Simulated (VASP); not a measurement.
# CeC (zincblende type (invented)) (R3m) in VASP: notebook

CeC (zincblende type (invented)) is run at these levels: PBEsol; tasks: single point, relaxation of the atoms.

All numbers are computed with VASP 6.6.1; they aren't measurements. Logs are shortened: lines on timing, memory, paths and dates and some standing lists are left out, and cuts for length are marked.

## (1) The cell of the first run

Symmetry: R3m, No. 160, trigonal system. Conventional cell: a = 3.815 Å, b = 3.815 Å, c = 9.486 Å, α = 90.00°, β = 90.00°, γ = 120.00°. Ce (site symmetry 3m) has 4 C at 2.34 to 2.36 Å within 3.1 Å. Within 3.1 Å of C (site symmetry 3m) lie 4 Ce at 2.34 to 2.36 Å.

## (2) Single point, PBEsol (strain trig of +0.005, then relaxed in part)

INCAR

```
SYSTEM = CeC
  PREC = Accurate
  ENCUT = 520
  EDIFF = 1E-7
  ISMEAR = 0
  SIGMA = 0.01
  LREAL = .False.
  LASPH = .True.
  NELM = 100
  ALGO = Normal
  ISIF = 2
  LWAVE = .False.
  LCHARG = .True.
  GGA = PS
  LELF = .True.
  LVHAR = .True.
  NBANDS = 15
```

KPOINTS

```
regular mesh
0
Gamma
  10 10 10
  0 0 0
```

POSCAR

```
CeC
1.0
    0.0271125317      2.7248094391      2.7248094391
    2.7248094391      0.0271125317      2.7248094391
    2.7248094391      2.7248094391      0.0271125317
Ce C
1 1
Direct
   -0.0007288942     -0.0007288942     -0.0007288942
    0.7507288942      0.7507288942      0.7507288942
```

Potentials or basis: VASP PAW PBE potentials, release 64 (Ce, C).

Launch:

```console
$ cat potpaw_PBE.64/Ce/POTCAR potpaw_PBE.64/C/POTCAR > POTCAR
$ mpirun -np 1 vasp_std > vasp.out
```

OUTCAR:

```text
SYSTEM = CeC
   PREC = Accurate
   ENCUT = 520
   EDIFF = 1E-7
   ISMEAR = 0
   LREAL = .False.
   LASPH = .True.
   NELM = 100
   ISIF = 2
   GGA = PS

 ion  position               nearest neighbor table
   1  0.999  0.999  0.999-   2 2.34   2 2.34   2 2.34   2 2.36
   2  0.751  0.751  0.751-   1 2.34   1 2.34   1 2.34   1 2.36

  LATTYP: Found a trigonal (rhomboedric) cell.
 ALAT       =     3.8535578429
 COS(alpha) =     0.5099250056

  Lattice vectors:

 A1 = (   0.0271125317,   2.7248094391,   2.7248094391)
 A2 = (   2.7248094391,   0.0271125317,   2.7248094391)
 A3 = (   2.7248094391,   2.7248094391,   0.0271125317)

Analysis of symmetry for initial positions (statically):
=====================================================================
 Subroutine PRICEL returns:
 Original cell was already a primitive cell.

 Routine SETGRP: Setting up the symmetry group for a
 trigonal (rhombohedral) supercell.

 Subroutine GETGRP returns: Found  6 space group operations
 (whereof  6 operations were pure point group operations)
 out of a pool of 12 trial point group operations.

The static configuration has the point symmetry C_3v.

Analysis of symmetry for dynamics (positions and initial velocities):
=====================================================================
 Subroutine PRICEL returns:
 Original cell was already a primitive cell.

 Routine SETGRP: Setting up the symmetry group for a
 trigonal (rhombohedral) supercell.

 Subroutine GETGRP returns: Found  6 space group operations
 (whereof  6 operations were pure point group operations)
 out of a pool of 12 trial point group operations.

The dynamic configuration has the point symmetry C_3v.

 Subroutine INISYM returns: Found  6 space group operations
 (whereof  6 operations are pure point group operations),
 and found     1 'primitive' translations

----------------------------------------------------------------------------------------

                                     Primitive cell

  volume of cell :      39.8573

  direct lattice vectors                    reciprocal lattice vectors
     0.027112532  2.724809439  2.724809439    -0.186260823  0.184425741  0.184425741
     2.724809439  0.027112532  2.724809439     0.184425741 -0.186260823  0.184425741
     2.724809439  2.724809439  0.027112532     0.184425741  0.184425741 -0.186260823

  length of vectors
     3.853557843  3.853557843  3.853557843     0.320497742  0.320497742  0.320497742

  position of ions in fractional coordinates (direct lattice)
     0.999271106  0.999271106  0.999271106
     0.750728894  0.750728894  0.750728894

  ion indices of the primitive-cell ions
   primitive index   ion index
                 1           1
                 2           2

----------------------------------------------------------------------------------------

 KPOINTS: regular mesh

Automatic generation of k-mesh.
 Grid dimensions read from file:
 generate k-points for:   10   10   10

 Generating k-lattice:

  Cartesian coordinates                     Fractional coordinates (reciprocal lattice)
    -0.018626082  0.018442574  0.018442574     0.100000000 -0.000000000 -0.000000000
     0.018442574 -0.018626082  0.018442574    -0.000000000  0.100000000 -0.000000000
     0.018442574  0.018442574 -0.018626082    -0.000000000 -0.000000000  0.100000000

  Length of vectors
     0.032049774  0.032049774  0.032049774

  Shift w.r.t. Gamma in fractional coordinates (k-lattice)
     0.000000000  0.000000000  0.000000000

 Subroutine IBZKPT returns following result:
 ===========================================

 Found    116 irreducible k-points:

 Following reciprocal coordinates:
            Coordinates               Weight
  0.000000  0.000000  0.000000      1.000000
  0.100000  0.000000  0.000000      6.000000
  0.200000  0.000000  0.000000      6.000000
  0.300000  0.000000 -0.000000      6.000000
  0.400000  0.000000 -0.000000      6.000000
  0.500000  0.000000  0.000000      3.000000
[... 16 lines left out ...]
  0.300000  0.300000  0.000000      6.000000
  0.400000  0.300000 -0.000000     12.000000
 [... further k-points ...]
   k-points           NKPTS =    116   k-points in BZ     NKDIM =    116   number of bands    NBANDS=     15
   number of dos      NEDOS =    301   number of ions     NIONS =      2
   total plane-waves  NPLWV =  27000
   dimension x,y,z NGX =    30 NGY =   30 NGZ =   30
   dimension x,y,z NGXF=    60 NGYF=   60 NGZF=   60
   ions per type =               1   1
   NGX,Y,Z   is equivalent  to a cutoff of  12.94, 12.94, 12.94 a.u.
   NGXF,Y,Z  is equivalent  to a cutoff of  25.88, 25.88, 25.88 a.u.
 SYSTEM =  CeC
   PREC   = accura    normal or accurate (medium, high low for compatibility)
   ISTART =      0    job   : 0-new  1-cont  2-samecut
   ICHARG =      2    charge: 1-file 2-atom 10-const
   ISPIN  =      1    spin polarized calculation?
   LNONCOLLINEAR =      F non collinear calculations
   LSORBIT =      F    spin-orbit coupling
   LASPH  =      T    aspherical Exc in radial PAW
   ENCUT  =  520.0 eV  38.22 Ry    6.18 a.u.   7.17  7.17  7.17*2*pi/ulx,y,z
   NELM   =    100;   NELMIN=  2; NELMDL= -5     # of ELM steps
   EDIFF  = 0.1E-06   stopping-criterion for ELM
   LREAL  =      F    real-space projection
   EDIFFG = 0.1E-05   stopping-criterion for IOM
   NSW    =      0    number of steps for IOM
   IBRION =     -1    ionic relax: 0-MD 1-quasi-New 2-CG
   NFREE  =      0    steps in history (QN), initial steepest desc. (CG)
   ISIF   =      2    stress and relaxation
   ISYM   =      2    0-nonsym 1-usesym 2-fastsym
   POTIM  = 0.5000    time-step for ionic-motion
   TEBEG  =    0.0;   TEEND  =   0.0 temperature during run
   PSTRESS=    0.0 pullay stress
   NELECT =      16.0000    total number of electrons
   NUPDOWN=      -1.0000    fix difference up-down
   EMIN   =  10.00;   EMAX   =-10.00  energy-range for DOS
   EFERMI =   0.00;   METHOD = LEGACY
   ISMEAR =     0;   SIGMA  =   0.01  broadening in eV -4-tet -1-fermi 0-gaus
   EFERMI_NEDOS =   21; number of points for ismear=-14 and -15
   IALGO  =     38    algorithm
   IMIX   =      4    mixing-type and parameters
     AMIX     =   0.40;   BMIX     =  1.00
     AMIX_MAG =   1.60;   BMIX_MAG =  1.00
  volume/ion in A,a.u.               =      19.93       134.49
  Fermi-wavevector in a.u.,A,eV,Ry     =   1.207662  2.282151 19.843399  1.458449
  Thomas-Fermi vector in A             =   2.343293
   LORBIT       =      0    0 simple, 1 ext, 2 COOP (PROOUT), +10 PAW based schemes
   GGA     = PS    functional components
   LHFCALC =     F    Hartree Fock is set to
   AEXX    =    0.0000 exact exchange contribution
   IVDW    =     0    specifies the selected vdW correction
   LEPSILON=     F    determine dielectric tensor
   LRPA    =     F    only Hartree local field effects (RPA)
 non-spin polarized calculation
 Gauss-broadening in eV      SIGMA  =   0.01
  energy-cutoff  :      520.00
  volume of cell :       39.86
 maximum number of plane-waves:      1083
 NGX is ok and might be reduce to    30
   NGX = 15   NGY = 15   NGZ = 15

 number of electron      15.9999999 magnetization

 Free energy of the ion-electron system (eV)
  ---------------------------------------------------
  ext. energy  EPLUGINS =         0.00000000
  ---------------------------------------------------
  free energy    TOTEN  =       -15.84739757 eV

  energy without entropy =      -15.84739757  energy(sigma->0) =      -15.84739757

 E-fermi :   6.0376     XC(G=0): -10.5138

 val. band max:        5.9990954210   @ k =   0.5000   0.5000  -0.0000
 cond. band min:       6.0743525047   @ k =   0.0000   0.0000   0.0000
 fundamental gap:      0.0752570837
 Fermi energy:         6.0376372705

 k-point     1 :       0.0000    0.0000    0.0000
  band No.  band energies     occupation
      1     -27.8392      2.00000
      2     -10.1334      2.00000
      3     -10.1110      2.00000
      4     -10.1110      2.00000
      5      -2.6995      2.00000
      6       3.8462      2.00000
      7       3.9310      2.00000
      8       3.9310      2.00000
      9       6.0744      0.00000
     10       6.8751      0.00000
     11       6.9029      0.00000
     12       6.9029      0.00000
     13       7.0814      0.00000
     14       7.0814      0.00000
     15       7.0920      0.00000

 k-point     2 :       0.1000    0.0000    0.0000
  band No.  band energies     occupation
      1     -27.8257      2.00000
      2     -10.2762      2.00000
      3     -10.1482      2.00000
      4     -10.1300      2.00000
      5      -2.5306      2.00000
      6       3.8497      2.00000
      7       3.9422      2.00000
      8       4.0077      2.00000
      9       6.2094      0.00000
     10       6.8699      0.00000
     11       6.8935      0.00000
     12       6.8956      0.00000
     13       7.0831      0.00000
     14       7.1039      0.00000
     15       7.1178      0.00000

 k-point     3 :       0.2000    0.0000    0.0000
  band No.  band energies     occupation
      1     -27.7905      2.00000
      2     -10.6679      2.00000
      3     -10.1939      2.00000
      4     -10.1791      2.00000
      5      -2.1662      2.00000
      6       3.9122      2.00000
      7       4.1339      2.00000
      8       4.1949      2.00000
      9       6.4107      0.00000
     10       6.8604      0.00000
     11       6.8769      0.00000
     12       6.8842      0.00000
     13       7.0860      0.00000
     14       7.1394      0.00000
     15       7.1563      0.00000

 k-point     4 :       0.3000    0.0000   -0.0000
  band No.  band energies     occupation
      1     -27.7464      2.00000
      2     -11.1006      2.00000
      3     -10.2490      2.00000
      4     -10.2386      2.00000
      5      -1.8621      2.00000
      6       4.3232      2.00000
      7       4.3942      2.00000
      8       4.4084      2.00000
      9       6.5004      0.00000
     10       6.8516      0.00000
     11       6.8629      0.00000
     12       6.8828      0.00000
     13       7.0894      0.00000
     14       7.1261      0.00000
     15       7.1396      0.00000
[... 307 lines left out ...]
 k-point    22 :      -0.2000    0.2000    0.0000
  band No.  band energies     occupation
      1     -27.7307      2.00000
      2     -11.0653      2.00000
      3     -10.4996      2.00000
      4     -10.2406      2.00000
      5      -1.6493      2.00000
      6       4.0996      2.00000
      7       4.4301      2.00000
      8       4.6963      2.00000
      9       6.5918      0.00000
     10       6.8456      0.00000
     11       6.8566      0.00000
     12       6.8770      0.00000
     13       7.0313      0.00000
     14       7.0706      0.00000
     15       7.3762      0.00000

 k-point    23 :       0.3000    0.3000    0.0000
  band No.  band energies     occupation
      1     -27.7178      2.00000
      2     -11.1056      2.00000
      3     -10.4439      2.00000
      4     -10.4209      2.00000
      5      -1.5298      2.00000
      6       3.1525      2.00000
      7       5.2097      2.00000
      8       5.2233      2.00000
      9       6.6101      0.00000
     10       6.8341      0.00000
     11       6.8564      0.00000
     12       6.8905      0.00000
     13       6.8963      0.00000
     14       7.4869      0.00000
     15       7.5038      0.00000

 k-point    24 :       0.4000    0.3000   -0.0000
  band No.  band energies     occupation
      1     -27.6893      2.00000
      2     -11.2833      2.00000
      3     -10.5223      2.00000
      4     -10.4959      2.00000
      5      -1.3672      2.00000
      6       3.2386      2.00000
      7       5.4396      2.00000
      8       5.4699      2.00000
      9       6.6823      0.00000
     10       6.8126      0.00000
     11       6.8389      0.00000
     12       6.9079      0.00000
     13       6.9133      0.00000
     14       7.4572      0.00000
     15       7.5782      0.00000

 [... further k-points ...]

------------------------ aborting loop because EDIFF is reached ----------------------------------------

  FORCE on cell =-STRESS in cart. coord.  units (eV):
  Direction    XX          YY          ZZ          XY          YZ          ZX
  --------------------------------------------------------------------------------------
  -------------------------------------------------------------------------------------
  Total       -0.0109920     -0.0109920     -0.0109920     -0.0706499     -0.0706499     -0.0706499
  in kB       -0.4418548     -0.4418548     -0.4418548     -2.8399747     -2.8399747     -2.8399747
  external PRESSURE =      -0.4418548 kB  Pullay stress =       0.0000000 kB

 VOLUME and BASIS-vectors are now :
 -----------------------------------------------------------------------------
  energy-cutoff  :      520.00
  volume of cell :       39.86
      direct lattice vectors                 reciprocal lattice vectors
     0.027112532  2.724809439  2.724809439    -0.186260823  0.184425741  0.184425741
     2.724809439  0.027112532  2.724809439     0.184425741 -0.186260823  0.184425741
     2.724809439  2.724809439  0.027112532     0.184425741  0.184425741 -0.186260823

 POSITION                                       TOTAL-FORCE (eV/Angst)
 -----------------------------------------------------------------------------------
      5.47274      5.47274      5.47274        -0.000664     -0.000664     -0.000664
      4.11154      4.11154      4.11154         0.000664      0.000664      0.000664
 -----------------------------------------------------------------------------------
    total drift:                               -0.000026     -0.000026     -0.000026

  FREE ENERGIE OF THE ION-ELECTRON SYSTEM (eV)
  ---------------------------------------------------
  free  energy   TOTEN  =       -15.8473975685 eV

  energy  without entropy=      -15.8473975685  energy(sigma->0) =      -15.84739757
```

Wall time 84 s (1 thread of Intel Xeon Platinum 8559C (Emerald Rapids), shared host); peak memory 0.24 GiB.

Results:

```yaml
Free_energy: -15.8474 eV
Pressure: 0.0 GPa
Band_gap_on_the_k_mesh: 0.08 eV (least direct gap 0.77 eV)
```

Caveat: the cell differs from its parent crystal (strain trig of +0.005, then relaxed in part); the PAW data sets were made with another functional, which shifts forces and pressure a little; spin-orbit coupling is left out, which moves the levels of the heavy elements; semilocal functionals describe open f shells poorly, which spoils levels, moments and volumes. A k mesh can miss the band edges.

## (3) Single point, PBEsol (strain trig of -0.005, then relaxed in part)

INCAR

```
SYSTEM = CeC
PREC = Accurate
ENCUT = 520
EDIFF = 1E-7
ISMEAR = 0
SIGMA = 0.01
LREAL = .False.
LASPH = .True.
NELM = 100
ALGO = Normal
ISIF = 2
LWAVE = .False.
LCHARG = .False.
GGA = PS
NBANDS = 15
```

KPOINTS is that of step 2.

POSCAR

```
CeC
1.0
   -0.0271125317      2.6976969074      2.6976969074
    2.6976969074     -0.0271125317      2.6976969074
    2.6976969074      2.6976969074     -0.0271125317
Ce C
1 1
Direct
    0.0007683331      0.0007683331      0.0007683331
    0.7492316669      0.7492316669      0.7492316669
```

Potentials or basis: VASP PAW PBE potentials, release 64 (Ce, C).

Launch:

```console
$ cat potpaw_PBE.64/Ce/POTCAR potpaw_PBE.64/C/POTCAR > POTCAR
$ mpirun -np 1 vasp_std > vasp.out
```

Run time: 65 s. Hardware: 1 thread of Intel Xeon Platinum 8559C (Emerald Rapids), shared host; peak memory 0.23 GiB.

The run converged. Its results:

* Free energy: -15.8475 eV
* Pressure: 0.0 GPa
* Band gap on the k mesh: 0.07 eV (least direct gap 0.77 eV)

Stress tensor (GPa, compression positive):
```
-0.04  0.26  0.26
 0.26 -0.04  0.26
 0.26  0.26 -0.04
```

Levels at points of the mesh, in eV from the valence-band top:
| k point | band 5 | band 6 | band 7 | band 8 | band 9 | band 10 | band 11 | band 12 |
| --- | --- | --- | --- | --- | --- | --- | --- | --- |
| (0.00, 0.00, 0.00) | -8.70 | -2.13 | -2.13 | -2.04 | 0.07 | 0.88 | 0.88 | 0.91 |
| (0.50, 0.00, 0.00) | -7.66 | -1.46 | -1.42 | -0.43 | 0.54 | 0.81 | 0.85 | 0.85 |
| (0.50, 0.50, 0.00) | -7.26 | -3.02 | -0.02 | 0.00 | 0.77 | 0.77 | 0.84 | 0.92 |
| (0.50, 0.50, 0.50) | -7.71 | -1.47 | -1.47 | -0.32 | 0.56 | 0.83 | 0.83 | 0.83 |

Caveat: the cell differs from its parent crystal (strain trig of -0.005, then relaxed in part); the PAW data sets were made with another functional, which shifts forces and pressure a little; spin-orbit coupling is left out, which moves the levels of the heavy elements; semilocal functionals describe open f shells poorly, which spoils levels, moments and volumes.

(Continued in part 2 of 2.)
